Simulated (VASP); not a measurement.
# YP (distorted rocksalt), LDA single-point calculation: VASP's output and the unnamed code's

POSCAR

```
Y  P
 1.0000000000000000
     0.0004000000000000    2.8831000000000002    2.8532999999999999
     2.8454999999999999   -0.0065000000000000    2.8601000000000001
     2.8834000000000000    2.9279000000000002   -0.0444000000000000
 Y   P
   1   1
Cartesian
  2.9133795500000002  3.0424858600000002  5.5877303800000000
  2.9780693700000000  3.0267647700000002  2.9152861500000000
```

VASP ran with the recommended LDA PAW datasets (16 valence electrons in the cell).

From OUTCAR

```
k-points           NKPTS =    112   k-points in BZ     NKDIM =    112   number of bands    NBANDS=     15

   NELECT =      16.0000    total number of electrons

   dimension x,y,z NGX =    30 NGY =   30 NGZ =   32
   dimension x,y,z NGXF=    60 NGYF=   60 NGZF=   64

  energy-cutoff  :      520.00
  volume of cell :       47.96
      direct lattice vectors                 reciprocal lattice vectors
     0.000400000  2.883100000  2.853300000    -0.174590258  0.174576796  0.174095775
     2.845500000 -0.006500000  2.860100000     0.176850114 -0.171534225  0.173300944
     2.883400000  2.927900000 -0.044400000     0.172311451  0.169255325 -0.171047192

 k-points in reciprocal lattice and weights: KPOINTS created by Atomic Simulation Env
   0.00000000  0.00000000  0.00000000       0.005
   0.16666667 -0.00000000 -0.00000000       0.009
   0.33333333  0.00000000  0.00000000       0.009
   0.50000000 -0.00000000 -0.00000000       0.005
   0.00000000  0.16666667 -0.00000000       0.009
   0.16666667  0.16666667  0.00000000       0.009
   0.33333333  0.16666667  0.00000000       0.009
   0.50000000  0.16666667  0.00000000       0.009
   ...

 E-fermi :   3.9689

 k-point     1 :       0.0000    0.0000    0.0000
  band No.  band energies     occupation
      1     -38.0785      2.00000
      2     -18.1363      2.00000
      3     -18.1294      2.00000
      4     -18.1219      2.00000
      5      -6.1937      2.00000
      6       3.9200      1.84055
      7       3.9982      0.37637
      8       4.0638      0.01728
      9       5.3990      0.00000
     10       5.6528      0.00000
     11       5.8391      0.00000
     12       6.1308      0.00000
     13       6.5621      0.00000
     14       7.8052      0.00000
     15      11.9648      0.00000

 k-point     2 :       0.1667   -0.0000   -0.0000
  band No.  band energies     occupation
      1     -38.0749      2.00000
      2     -18.1860      2.00000
      3     -18.1402      2.00000
      4     -18.1301      2.00000
      5      -5.8851      2.00000
      6       2.5045      2.00000
      7       3.2003      2.00000
      8       3.4587      2.00000
      9       5.6222      0.00000
     10       5.7571      0.00000
     11       5.9534      0.00000
     12       7.6501      0.00000
     13       7.9377      0.00000
     14       9.2298      0.00000
     15      12.8475      0.00000

 k-point     3 :       0.3333    0.0000    0.0000
  band No.  band energies     occupation
      1     -38.0677      2.00000
      2     -18.2964      2.00000
      3     -18.1520      2.00000
      4     -18.1419      2.00000
      5      -5.1570      2.00000
      6       0.7150      2.00000
      7       2.3064      2.00000
      8       2.4875      2.00000
      9       6.3408      0.00000
     10       6.7834      0.00000
     11       6.9594      0.00000
     12       9.7978      0.00000
     13       9.8389      0.00000
     14      10.1083      0.00000
     15      12.8221      0.00000

 k-point     4 :       0.5000   -0.0000   -0.0000
  band No.  band energies     occupation
      1     -38.0641      2.00000
      2     -18.3502      2.00000
      3     -18.1579      2.00000
      4     -18.1477      2.00000
      5      -4.6915      2.00000
      6      -0.1196      2.00000
      7       1.9812      2.00000
      8       2.1491      2.00000
      9       7.4617      0.00000
     10       7.7197      0.00000
     11       7.9206      0.00000
     12       8.1564      0.00000
     13      10.4610      0.00000
     14      10.9128      0.00000
     15      12.1677      0.00000

 k-point     5 :       0.0000    0.1667   -0.0000
  band No.  band energies     occupation
      1     -38.0750      2.00000
      2     -18.1863      2.00000
      3     -18.1372      2.00000
      4     -18.1312      2.00000
      5      -5.8888      2.00000
      6       2.5390      2.00000
      7       3.1781      2.00000
      8       3.3373      2.00000
      9       5.7651      0.00000
     10       5.8497      0.00000
     11       5.9569      0.00000
     12       7.6135      0.00000
     13       7.8358      0.00000
     14       9.2509      0.00000
     15      12.7844      0.00000

 k-point     6 :       0.1667    0.1667    0.0000
  band No.  band energies     occupation
      1     -38.0738      2.00000
      2     -18.1882      2.00000
      3     -18.1472      2.00000
      4     -18.1408      2.00000
      5      -5.8165      2.00000
      6       2.0953      2.00000
      7       3.4596      2.00000
      8       3.5541      2.00000
      9       4.8252      0.00000
     10       6.2936      0.00000
     11       6.9144      0.00000
     12       7.0071      0.00000
     13       7.4228      0.00000
     14      10.4303      0.00000
     15      13.2083      0.00000

 ...

  Total       -2.2821892     -2.8152929     -1.4357155     -0.1691661      0.2720171      0.0960572
  in kB      -76.2359387    -94.0441274    -47.9597029     -5.6509484      9.0866589      3.2087663
  external PRESSURE =     -72.7465897 kB  Pullay stress =       0.0000000 kB

 POSITION                                       TOTAL-FORCE (eV/Angst)
 -----------------------------------------------------------------------------------
      2.91338      3.04249      5.58773         0.161065     -0.123236      0.841093
      2.97807      3.02676      2.91529        -0.161065      0.123236     -0.841093
 -----------------------------------------------------------------------------------
    total drift:                               -0.000046      0.000039      0.000034

  FREE ENERGIE OF THE ION-ELECTRON SYSTEM (eV)
  ---------------------------------------------------
  free  energy   TOTEN  =       -16.1410032334 eV

  energy  without entropy=      -16.1405983376  energy(sigma->0) =      -16.14080079
```

Datasets and cutoffs are each program's own. VASP's cell holds 16 valence electrons and the unnamed code's 16. LDA means the Perdew–Zunger form with relativistic exchange in VASP and the Perdew–Wang form in the unnamed code. The unnamed code's stress includes a Pulay correction; VASP's doesn't.

What does the unnamed code give for the same cell and level of theory?

gap between bands v and c on the k mesh -0.37 eV (bands overlap: a metal); least direct gap on the k mesh 0.48 eV; pressure -7.3 GPa; largest force 0.86 eV/Å.

The unnamed code printed

```
SCF 1 converged in 7 iterations: F = -4474.699812 eV  dr2 = 2.33e-9
  greatest PAW one-centre occupation: 0.992 electrons in one spin orbital (limit 2), on the Y atom at site 0 (counted from 0), in its partial waves of l = 0
SCF converged after 7 iterations
Free energy (F): -4474.699812 eV
Harris-Foulkes:  -4474.699812 eV  (|F-HF|=8.29e-10)
Internal energy: -4474.699407 eV  (E = F + TS)
E sigma→0 (E₀):  -4474.699609 eV
Entropy (-TS):   -0.000405 eV (-0.202 meV/atom)
Fermi energy:    8.595746 eV
--- Per-component energies (eV) ---
  E_band       = -110.364662
  E_kinetic    = 374.551105
  E_local      = -665.513420  (includes V_loc(G=0)·N_el)
  E_nonlocal   = 88.777815
  E_hartree    = 208.218102
  E_xc         = -233.283143
  E_vxc        = -259.918805  (∫ρ·V_xc dr)
  E_paw        = -3264.307031  (= ΣΔE_a)
  E_vpaw       = -64.697476  (= ΣTr[D̂ρ^β])
  E_aug_tail   = 0.000004  (compensation charges beyond the density's cutoff)
  E_ewald      = -983.589776
  E_core_change = 0.446937  (= ΣΔE_core)
  E_smearing   = -0.000405  (= −TS)
  E_closure    = 0.000000  (closes the sum)
  Σ components = -4474.699812   (vs F -4474.699812, Δ=0.00e0)
--- Forces (eV/Å), atoms counted from 1 ---
  atom   1  Y      0.15986886    -0.12217865     0.83669292
  atom   2  P     -0.15987342     0.12217575    -0.83669115
  max |Σ_I F_I| component: 4.56e-6 eV/Å
--- Stress (GPa, compression-positive) ---
       -7.647370      -0.566403       0.326335
       -0.566403      -9.417838       0.907727
        0.326335       0.907727      -4.831478
  P = ⅓ Tr σ = -7.2989 GPa (-72.989 kbar)
--- Band table (eV; the first three rows and the last of 112) ---
  k-point 0: bands = ["-33.5589", "-13.5361", "-13.5296", "-13.5221", "-1.5752", "8.5424", "8.6212", "8.6866", "10.0283", "10.2811", "10.4673", "10.7609"]
  k-point 1: bands = ["-33.5558", "-13.5854", "-13.5358", "-13.5293", "-1.2801", "7.0391", "7.9306", "8.0650", "10.3042", "10.5222", "10.6123", "12.2335"]
  k-point 2: bands = ["-33.5496", "-13.6884", "-13.5464", "-13.5383", "-0.5844", "5.2740", "7.0808", "7.1423", "11.0680", "11.5111", "11.5346", "14.3087"]
  k-point 111: bands = ["-33.5447", "-13.7485", "-13.5571", "-13.5474", "-0.0899", "4.5062", "6.6125", "6.7219", "12.0696", "12.4594", "12.5738", "12.7431"]
```

The LDA single point behind this (2 atoms in its input) took 76 s of wall time on one MPI rank of Intel Xeon Platinum 8488C. Launch command: `mpirun -np 1 vasp_std`. The host was shared, so the time is rough.
